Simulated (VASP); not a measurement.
# BBrCl₂: self-consistent run

BBrCl₂, molecule in box, 4 atoms in the cell. MS2; PAW potentials Cl, B, Br (PBE set).

What the run is for: forces.

## Input

INCAR:
```
SYSTEM = BBrCl2
ALGO = Normal
EDIFF = 0.001
EFERMI = MIDGAP
ENCUT = 320
GGA_COMPAT = .False.
ISIF = 0
ISMEAR = 0
LASPH = .True.
LCHARG = .False.
LMIXTAU = .True.
LREAL = Auto
LWAVE = .False.
METAGGA = MS2
NBANDS = 18
NELM = 120
NELMDL = -8
PREC = Normal
ROPT = -0.001 -0.001 -0.001
SIGMA = 0.03
```

KPOINTS:
```
k-points
0
Gamma
  1 1 1
```

POSCAR:
```
BBrCl2
1.0
   11.0000000000      0.0000000000      0.0000000000
    0.0000000000     12.0000000000      0.0000000000
    0.0000000000      0.0000000000     12.0000000000
Cl B Br
2 1 1
Direct
    0.5734636400      0.5859208300      0.6152666700
    0.5609363600      0.3904875000      0.4589000000
    0.5239272700      0.5272458300      0.4912083300
    0.4289000000      0.6130125000      0.3945666700
```

Commands:
```
cat potpaw_PBE.64/Cl/POTCAR potpaw_PBE.64/B/POTCAR potpaw_PBE.64/Br/POTCAR > POTCAR
mpirun -np 1 vasp_gam > vasp.out
```

## Result

- Gap on the mesh (eV): 5.152
- Fermi level (eV): -4.636

Levels at the zone centre (eV from the valence top there):

| 1 | 2 | 3 |
|---|---|---|
| -0.595 | 0.000 | 5.152 |

The largest force is 0.647 eV/A.

VASP 6.6.1 took 60 s on 1 core (Intel Xeon Platinum 8488C (Sapphire Rapids)), a shared host.
